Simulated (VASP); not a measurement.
Level of theory: optB88-vdW, VASP's PBE PAW potentials (set 64) (plane waves; VASP).

VASP input:

**KPOINTS**
```
K-points
0
Gamma
 6 6 4
0 0 0
```

**POSCAR**
```
ZrSe2
1.0
  1.9003195750  -3.2914502878   0.0000000000
  1.9003195750   3.2914502878   0.0000000000
  0.0000000000   0.0000000000   6.1854408363
Zr Se
1 2
Direct
  0.0000000000   0.0000000000   0.0000000000
  0.3333330000   0.6666670000   0.2564794295
  0.6666670000   0.3333330000   0.7435205705
```

**INCAR**
```
PREC=Accurate
LREAL=F   # projection in real space or not
PARAM2=0.22
LWAVE=F
GGA=BO
EDIFF=1E-6   # SCF stop (eV)
IBRION=2   # conjugate gradients
SIGMA=0.05   # width (eV)
LMAXMIX=4   # l cut-off of mixed one-centre charges
LASPH=T
ENCUT=520   # plane-wave cut-off (eV)
ALGO=Normal   # blocked Davidson
SYSTEM=ZrSe2
LUSE_VDW=T
ISIF=3   # ions, shape and volume
AGGAC=0.0
NSW=60   # most ionic steps
NELM=100
PARAM1=0.1833333333
LCHARG=F
ISMEAR=0
EDIFFG=-0.02
```

POTCAR, in this order: Zr_sv Se (PBE.64 set). Program: vasp_std.

Output

**OSZICAR**
```
       N       E                     dE             d eps       ncg     rms          rms(c)
DAV:   1     0.182870638726E+03    0.18287E+03   -0.11609E+04   768   0.136E+03
DAV:   2    -0.552530872234E+01   -0.18840E+03   -0.18644E+03  1008   0.304E+02
DAV:   3    -0.151979432692E+02   -0.96726E+01   -0.96590E+01  1296   0.663E+01
DAV:   4    -0.154714097551E+02   -0.27347E+00   -0.27342E+00  1088   0.939E+00
DAV:   5    -0.154753409229E+02   -0.39312E-02   -0.39310E-02  1208   0.984E-01    0.129E+01
DAV:   6    -0.137225008762E+02    0.17528E+01   -0.90661E+00   968   0.150E+01    0.516E+00
DAV:   7    -0.136761865698E+02    0.46314E-01   -0.51345E-01   928   0.432E+00    0.258E+00
DAV:   8    -0.136771833832E+02   -0.99681E-03   -0.10598E-01  1032   0.202E+00    0.521E-01
DAV:   9    -0.136789790359E+02   -0.17957E-02   -0.99859E-03   984   0.784E-01    0.213E-01
DAV:  10    -0.136792782742E+02   -0.29924E-03   -0.97373E-04  1176   0.268E-01    0.762E-02
DAV:  11    -0.136792608478E+02    0.17426E-04   -0.36958E-05   928   0.455E-02    0.234E-02
DAV:  12    -0.136792672434E+02   -0.63956E-05   -0.19558E-05  1040   0.345E-02    0.735E-03
DAV:  13    -0.136792673858E+02   -0.14239E-06   -0.46979E-07   712   0.558E-03
   1 F= -.13679267E+02 E0= -.13679267E+02  d E =-.136793E+02
```

**OUTCAR**
```
------------------------ aborting loop because EDIFF is reached ----------------------------------------
  FORCE on cell =-STRESS in cart. coord.  units (eV):
  Direction    XX          YY          ZZ          XY          YZ          ZX
  --------------------------------------------------------------------------------------
  Total        0.0210410      0.0210410      0.0193690     -0.0000000      0.0000000      0.0000000
  in kB        0.4356738      0.4356739      0.4010542     -0.0000000      0.0000000      0.0000000
  external PRESSURE =       0.4241340 kB  Pullay stress =       0.0000000 kB
  volume of cell :       77.38
      direct lattice vectors                 reciprocal lattice vectors
     1.900319575 -3.291450288  0.000000000     0.263113640 -0.151908720  0.000000000
     1.900319575  3.291450288  0.000000000     0.263113640  0.151908720  0.000000000
     0.000000000  0.000000000  6.185440836     0.000000000  0.000000000  0.161669964
  FREE ENERGIE OF THE ION-ELECTRON SYSTEM (eV)
  ---------------------------------------------------
  free  energy   TOTEN  =       -13.6792673858 eV

  energy  without entropy=      -13.6792669685  energy(sigma->0) =      -13.67926718

 reached required accuracy - stopping structural energy minimisation
```
(Selected blocks of OUTCAR.)

The compound is ZrSe2 in the 1T layered structure. It was relaxed first. The start is the result of an earlier pass.
